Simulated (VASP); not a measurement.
A convergence study with VASP on Na (space group Im-3m): a few settings are varied, all else stays as given below, so the limit is that of these other settings.

```
Na
1.0
   -2.14065     2.14065     2.14065
    2.14065    -2.14065     2.14065
    2.14065     2.14065    -2.14065
Na
1
Direct
  0.00000   0.00000   0.00000
```

These are PBE GGA, VASP's PBE PAW potentials (set 64) (plane waves; VASP) values and carry that method's errors. The last row used: 300 eV cut-off, 18×18×18 Γ-centred mesh, Fermi-Dirac smearing of 0.010 eV, potentials Na_pv. E is the energy extrapolated to zero smearing, not the free energy.

| setting | E (eV/atom) | pressure (GPa) | irreducible k-points |
|---|---|---|---|
| SIGMA = 1.0 | -1.3580 | 1.10 | 195 |
| SIGMA = 0.5 | -1.3127 | -0.05 | 195 |
| SIGMA = 0.3 | -1.3092 | -0.34 | 195 |
| SIGMA = 0.2 | [?] | [?] | 195 |
| SIGMA = 0.1 | -1.3090 | -0.49 | 195 |
| SIGMA = 0.05 | -1.3091 | [?] | 195 |
| SIGMA = 0.02 | -1.3091 | -0.51 | 195 |
| SIGMA = 0.01 | -1.3091 | -0.51 | 195 |

Q: Fill in the missing entries.

A: 
- SIGMA = 0.05, pressure (GPa): -0.50
- SIGMA = 0.2, E (eV/atom): -1.3088
- SIGMA = 0.2, pressure (GPa): -0.43

VASP warned of too few bands at SIGMA = 1.0.

Left out are rungs that failed or repeat a setting and relaxations that didn't move; long series are thinned to 24 rows.

The structure is a typed Na crystal (space group no. 229). The cell was not relaxed at this level. At SIGMA = 1.0 the highest band is partly occupied, so that row would need more bands.
